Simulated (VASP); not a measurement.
These are PBE0 hybrid, VASP's PBE PAW potentials (set 64) (plane waves; VASP 6.6.1) values and carry that method's errors.

VASP input:

### INCAR
```
AEXX  =  0.25
ALGO  =  Normal
EDIFF  =  1E-12
ENCUT  =  300
GGA  =  PE
HFRCUT  =  -1
ISIF  =  2
ISMEAR  =  -1
ISYM  =  3
LASPH  =  .True.
LCHARG  =  .False.
LHFCALC  =  .True.
LMAXMIX  =  4
LREAL  =  .False.
LWAVE  =  .False.
NELM  =  100
PREC  =  Accurate
PRECFOCK  =  Fast
SIGMA  =  0.05
SYSTEM  =  SiSe2
```

### KPOINTS
```
Automatic mesh
0
Gamma
3 3 3
0 0 0
```

**POSCAR**
```
SiSe2
1
   -3.4153010000     4.8327250000     3.0029730000
    3.4153010000    -4.8327250000     3.0029730000
    3.4153010000     4.8327250000    -3.0029730000
Si Se
2 4
Direct
  0.7500000000   0.7500000000   0.0000000000
  0.2500000000   0.2500000000   0.0000000000
  0.3736400000   0.6892700000   0.0629100000
  0.6263600000   0.3107300000   0.9370900000
  0.1263600000   0.1892700000   0.3156300000
  0.8736400000   0.8107300000   0.6843700000
```

POTCAR, in this order: Si Se (PBE.64 set). Program: vasp_std.

What VASP printed:

OSZICAR:
```
...
DAV:  12    -0.364406812854E+02    0.19412E-03   -0.25850E-04   384   0.100E-01    0.267E-01
DAV:  13    -0.364406663198E+02    0.14966E-04   -0.11891E-04   368   0.683E-02    0.144E-01
DAV:  14    -0.364406887381E+02   -0.22418E-04   -0.42887E-05   376   0.415E-02    0.779E-02
DAV:  15    -0.364407087818E+02   -0.20044E-04   -0.16034E-05   368   0.261E-02    0.427E-02
DAV:  16    -0.364407219019E+02   -0.13120E-04   -0.72417E-06   380   0.176E-02    0.240E-02
DAV:  17    -0.364407295570E+02   -0.76551E-05   -0.32320E-06   372   0.117E-02    0.142E-02
DAV:  18    -0.364407337064E+02   -0.41494E-05   -0.14033E-06   376   0.768E-03    0.885E-03
DAV:  19    -0.364407358627E+02   -0.21563E-05   -0.63471E-07   376   0.516E-03    0.577E-03
DAV:  20    -0.364407369557E+02   -0.10930E-05   -0.29685E-07   376   0.353E-03    0.385E-03
DAV:  21    -0.364407374994E+02   -0.54369E-06   -0.14019E-07   372   0.242E-03    0.260E-03
DAV:  22    -0.364407377650E+02   -0.26553E-06   -0.66725E-08   376   0.167E-03    0.176E-03
DAV:  23    -0.364407378922E+02   -0.12729E-06   -0.31950E-08   372   0.116E-03    0.119E-03
DAV:  24    -0.364407379515E+02   -0.59262E-07   -0.15336E-08   380   0.802E-04    0.805E-04
DAV:  25    -0.364407379781E+02   -0.26619E-07   -0.73758E-09   372   0.559E-04    0.541E-04
DAV:  26    -0.364407379893E+02   -0.11150E-07   -0.35531E-09   380   0.391E-04    0.363E-04
DAV:  27    -0.364407379933E+02   -0.40557E-08   -0.17138E-09   372   0.275E-04    0.243E-04
DAV:  28    -0.364407379943E+02   -0.10002E-08   -0.83128E-10   376   0.194E-04    0.161E-04
DAV:  29    -0.364407379943E+02    0.39563E-10   -0.40099E-10   372   0.140E-04    0.107E-04
DAV:  30    -0.364407379938E+02    0.49181E-09   -0.19575E-10   376   0.103E-04    0.698E-05
DAV:  31    -0.364407379932E+02    0.55934E-09   -0.98624E-11   384   0.793E-05    0.460E-05
DAV:  32    -0.364407379930E+02    0.23147E-09   -0.48976E-11   424   0.654E-05    0.320E-05
DAV:  33    -0.364407379925E+02    0.48635E-09   -0.20039E-11   448   0.579E-05    0.243E-05
DAV:  34    -0.364407379921E+02    0.37858E-09   -0.30897E-11   480   0.544E-05    0.207E-05
DAV:  35    -0.364407379919E+02    0.22465E-09   -0.17124E-11   524   0.551E-05    0.188E-05
DAV:  36    -0.364407379918E+02    0.16212E-09   -0.16725E-11   508   0.585E-05    0.154E-05
DAV:  37    -0.364407379917E+02    0.38199E-10   -0.13570E-11   356   0.611E-05    0.113E-05
DAV:  38    -0.364407379918E+02   -0.11414E-09    0.28653E-12   248   0.615E-05    0.680E-06
DAV:  39    -0.364407379917E+02    0.14779E-09    0.94065E-12   264   0.599E-05    0.418E-06
DAV:  40    -0.364407379918E+02   -0.10141E-09    0.27356E-12   324   0.590E-05    0.308E-06
DAV:  41    -0.364407379918E+02    0.31378E-10   -0.44322E-12   272   0.596E-05    0.209E-06
DAV:  42    -0.364407379915E+02    0.24534E-09   -0.22151E-12   292   0.601E-05    0.196E-06
DAV:  43    -0.364407379916E+02   -0.11460E-09   -0.74534E-12   276   0.609E-05    0.126E-06
DAV:  44    -0.364407379917E+02   -0.75261E-10   -0.32157E-12   308   0.609E-05    0.143E-06
DAV:  45    -0.364407379917E+02    0.61391E-11    0.35161E-12   252   0.621E-05    0.849E-07
DAV:  46    -0.364407379917E+02   -0.43656E-10    0.87759E-12   224   0.618E-05    0.581E-07
DAV:  47    -0.364407379916E+02    0.12551E-09    0.52124E-12   260   0.620E-05    0.640E-07
DAV:  48    -0.364407379917E+02   -0.10323E-09    0.34223E-12   232   0.624E-05    0.527E-07
DAV:  49    -0.364407379916E+02    0.13165E-09   -0.27418E-12   212   0.625E-05    0.306E-07
DAV:  50    -0.364407379917E+02   -0.65484E-10   -0.67778E-12   220   0.625E-05    0.435E-07
DAV:  51    -0.364407379918E+02   -0.19099E-09   -0.11597E-11   220   0.628E-05    0.257E-07
DAV:  52    -0.364407379917E+02    0.16053E-09   -0.64006E-12   228   0.628E-05    0.285E-07
DAV:  53    -0.364407379917E+02   -0.18190E-11   -0.12634E-11   252   0.629E-05    0.871E-07
DAV:  54    -0.364407379917E+02    0.17280E-10    0.69654E-12   248   0.635E-05    0.469E-07
DAV:  55    -0.364407379918E+02   -0.10368E-09    0.93094E-14   212   0.634E-05    0.320E-07
DAV:  56    -0.364407379916E+02    0.20327E-09   -0.18709E-13   232   0.635E-05    0.428E-07
DAV:  57    -0.364407379917E+02   -0.16416E-09    0.12826E-11   252   0.638E-05    0.540E-07
DAV:  58    -0.364407379916E+02    0.10346E-09    0.11612E-11   204   0.641E-05    0.295E-07
DAV:  59    -0.364407379916E+02    0.22510E-10   -0.63803E-12   204   0.640E-05    0.174E-07
DAV:  60    -0.364407379918E+02   -0.17644E-09    0.63560E-12   240   0.641E-05    0.636E-07
DAV:  61    -0.364407379917E+02    0.68667E-10   -0.52967E-12   272   0.647E-05    0.554E-07
DAV:  62    -0.364407379918E+02   -0.13074E-09    0.15509E-11   240   0.648E-05    0.108E-06
DAV:  63    -0.364407379917E+02    0.18122E-09   -0.31588E-13   200   0.654E-05    0.512E-07
DAV:  64    -0.364407379918E+02   -0.13551E-09    0.17279E-12   244   0.653E-05    0.815E-07
DAV:  65    -0.364407379918E+02   -0.14097E-10    0.12593E-12   208   0.657E-05    0.441E-07
DAV:  66    -0.364407379916E+02    0.16439E-09   -0.26025E-12   196   0.656E-05    0.272E-07
DAV:  67    -0.364407379917E+02   -0.11596E-10   -0.69698E-12   192   0.657E-05    0.176E-07
DAV:  68    -0.364407379916E+02    0.10323E-09    0.40334E-12   224   0.657E-05    0.427E-07
DAV:  69    -0.364407379917E+02   -0.97316E-10   -0.74586E-12   240   0.660E-05    0.442E-07
DAV:  70    -0.364407379916E+02    0.75488E-10   -0.72776E-12   212   0.661E-05    0.277E-07
DAV:  71    -0.364407379919E+02   -0.35402E-09    0.12751E-12   208   0.662E-05    0.536E-07
DAV:  72    -0.364407379919E+02    0.58890E-10    0.19087E-12   236   0.666E-05    0.525E-07
DAV:  73    -0.364407379918E+02    0.10778E-09    0.46686E-12   192   0.666E-05    0.279E-07
DAV:  74    -0.364407379916E+02    0.15530E-09   -0.20391E-12   212   0.666E-05    0.311E-07
DAV:  75    -0.364407379917E+02   -0.12096E-09   -0.69210E-12   240   0.668E-05    0.438E-07
DAV:  76    -0.364407379917E+02   -0.38654E-11   -0.31769E-12   208   0.669E-05    0.377E-07
DAV:  77    -0.364407379916E+02    0.13961E-09    0.84108E-12   216   0.670E-05    0.252E-07
DAV:  78    -0.364407379917E+02   -0.72532E-10   -0.63763E-12   228   0.670E-05    0.308E-07
DAV:  79    -0.364407379919E+02   -0.18508E-09   -0.41341E-12   192   0.672E-05    0.117E-07
DAV:  80    -0.364407379918E+02    0.10073E-09   -0.79209E-12   236   0.671E-05    0.302E-07
DAV:  81    -0.364407379916E+02    0.11914E-09   -0.11257E-11   208   0.673E-05    0.223E-07
DAV:  82    -0.364407379918E+02   -0.18781E-09    0.18788E-12   212   0.673E-05    0.214E-07
DAV:  83    -0.364407379916E+02    0.26739E-09   -0.10816E-11   256   0.674E-05    0.588E-07
DAV:  84    -0.364407379919E+02   -0.38153E-09   -0.39810E-12   192   0.678E-05    0.205E-07
DAV:  85    -0.364407379915E+02    0.40814E-09   -0.26405E-12   224   0.677E-05    0.475E-07
DAV:  86    -0.364407379918E+02   -0.22260E-09    0.14788E-12   180   0.681E-05    0.244E-07
DAV:  87    -0.364407379918E+02   -0.36835E-10    0.16867E-12   180   0.681E-05    0.148E-07
DAV:  88    -0.364407379918E+02   -0.54570E-11    0.80681E-12   220   0.681E-05    0.241E-07
DAV:  89    -0.364407379918E+02   -0.44565E-10   -0.10823E-11   204   0.683E-05    0.367E-07
DAV:  90    -0.364407379917E+02    0.14529E-09   -0.57570E-12   200   0.684E-05    0.176E-07
DAV:  91    -0.364407379919E+02   -0.23101E-09   -0.72737E-12   216   0.683E-05    0.330E-07
DAV:  92    -0.364407379916E+02    0.36198E-09   -0.10513E-11   192   0.685E-05    0.176E-07
DAV:  93    -0.364407379918E+02   -0.20145E-09    0.53930E-12   212   0.685E-05    0.113E-07
DAV:  94    -0.364407379917E+02    0.53660E-10   -0.22260E-12   200   0.685E-05    0.688E-08
DAV:  95    -0.364407379918E+02   -0.96861E-10   -0.33863E-12   244   0.685E-05    0.289E-07
DAV:  96    -0.364407379917E+02    0.11664E-09    0.44774E-12   212   0.687E-05    0.346E-07
DAV:  97    -0.364407379918E+02   -0.10709E-09   -0.12249E-12   216   0.688E-05    0.263E-07
DAV:  98    -0.364407379918E+02    0.47748E-11   -0.11193E-11   204   0.689E-05    0.221E-07
DAV:  99    -0.364407379918E+02   -0.34333E-10   -0.50042E-13   196   0.690E-05    0.224E-07
DAV: 100    -0.364407379917E+02    0.16485E-09    0.30988E-13   200   0.690E-05
   1 F= -.36440738E+02 E0= -.36440738E+02  d E =-.102434E-09
```

OUTCAR:
```
------------------------ aborting loop EDIFF was not reached (unconverged)  ----------------------------
  FORCE on cell =-STRESS in cart. coord.  units (eV):
  Direction    XX          YY          ZZ          XY          YZ          ZX
  --------------------------------------------------------------------------------------
  Total       -3.4614118     -2.8179087     -4.7228219     -0.0000000      0.0000000      0.0000000
  in kB      -27.9725051    -22.7722012    -38.1662650     -0.0000000      0.0000000      0.0000000
  external PRESSURE =     -29.6369905 kB  Pullay stress =       0.0000000 kB
  volume of cell :      198.26
      direct lattice vectors                 reciprocal lattice vectors
    -3.415301000  4.832725000  3.002973000     0.000000000  0.103461298  0.166501664
     3.415301000 -4.832725000  3.002973000     0.146399981  0.000000000  0.166501664
     3.415301000  4.832725000 -3.002973000     0.146399981  0.103461298  0.000000000
  FREE ENERGIE OF THE ION-ELECTRON SYSTEM (eV)
  ---------------------------------------------------
  free  energy   TOTEN  =       -36.4407379917 eV

  energy  without entropy=      -36.4407379916  energy(sigma->0) =      -36.44073799

  exchange ACFDT corr.  =         0.00000000  see jH, gK, PRB 81, 115126
```
(Selected blocks of OUTCAR.)

### stdout
```
...
DAV:  81    -0.364407379916E+02    0.11914E-09   -0.11257E-11   208   0.673E-05    0.223E-07
DAV:  82    -0.364407379918E+02   -0.18781E-09    0.18788E-12   212   0.673E-05    0.214E-07
DAV:  83    -0.364407379916E+02    0.26739E-09   -0.10816E-11   256   0.674E-05    0.588E-07
DAV:  84    -0.364407379919E+02   -0.38153E-09   -0.39810E-12   192   0.678E-05    0.205E-07
DAV:  85    -0.364407379915E+02    0.40814E-09   -0.26405E-12   224   0.677E-05    0.475E-07
DAV:  86    -0.364407379918E+02   -0.22260E-09    0.14788E-12   180   0.681E-05    0.244E-07
DAV:  87    -0.364407379918E+02   -0.36835E-10    0.16867E-12   180   0.681E-05    0.148E-07
DAV:  88    -0.364407379918E+02   -0.54570E-11    0.80681E-12   220   0.681E-05    0.241E-07
DAV:  89    -0.364407379918E+02   -0.44565E-10   -0.10823E-11   204   0.683E-05    0.367E-07
DAV:  90    -0.364407379917E+02    0.14529E-09   -0.57570E-12   200   0.684E-05    0.176E-07
DAV:  91    -0.364407379919E+02   -0.23101E-09   -0.72737E-12   216   0.683E-05    0.330E-07
DAV:  92    -0.364407379916E+02    0.36198E-09   -0.10513E-11   192   0.685E-05    0.176E-07
DAV:  93    -0.364407379918E+02   -0.20145E-09    0.53930E-12   212   0.685E-05    0.113E-07
DAV:  94    -0.364407379917E+02    0.53660E-10   -0.22260E-12   200   0.685E-05    0.688E-08
DAV:  95    -0.364407379918E+02   -0.96861E-10   -0.33863E-12   244   0.685E-05    0.289E-07
DAV:  96    -0.364407379917E+02    0.11664E-09    0.44774E-12   212   0.687E-05    0.346E-07
DAV:  97    -0.364407379918E+02   -0.10709E-09   -0.12249E-12   216   0.688E-05    0.263E-07
DAV:  98    -0.364407379918E+02    0.47748E-11   -0.11193E-11   204   0.689E-05    0.221E-07
DAV:  99    -0.364407379918E+02   -0.34333E-10   -0.50042E-13   196   0.690E-05    0.224E-07
DAV: 100    -0.364407379917E+02    0.16485E-09    0.30988E-13   200   0.690E-05

 -----------------------------------------------------------------------------
|                                                                             |
|           W    W    AA    RRRRR   N    N  II  N    N   GGGG   !!!           |
|           W    W   A  A   R    R  NN   N  II  NN   N  G    G  !!!           |
|           W    W  A    A  R    R  N N  N  II  N N  N  G       !!!           |
|           W WW W  AAAAAA  RRRRR   N  N N  II  N  N N  G  GGG   !            |
|           WW  WW  A    A  R   R   N   NN  II  N   NN  G    G                |
|           W    W  A    A  R    R  N    N  II  N    N   GGGG   !!!           |
|                                                                             |
|     The electronic self-consistency was not achieved in the given           |
|     number of steps (NELM). The forces and other quantities evaluated       |
|     might not be reliable so examine the results carefully. If you find     |
|     spurious results, we suggest increasing NELM, if you were close to      |
|     convergence or switching to a different ALGO or adjusting the           |
|     density mixing parameters otherwise.                                    |
|                                                                             |
 -----------------------------------------------------------------------------

   1 F= -.36440738E+02 E0= -.36440738E+02  d E =-.102434E-09
```

Convergence was not reached.

The structure comes from a computed database's SiSe2 entry; how it stands against other phases isn't given here. The cell was not relaxed at this level. The printed stress and pressure still contain the Pulay error of the low 300 eV cutoff (the zero in the log only means that no correction was set), so they don't show how far the cell is from equilibrium. The k-mesh is coarse (spacing up to 0.46 per Å, 2π included), so the numbers may not be converged in it. The run is one of a series of settings (EDIFF = 1E-12 against the base run), some of them coarse on purpose.
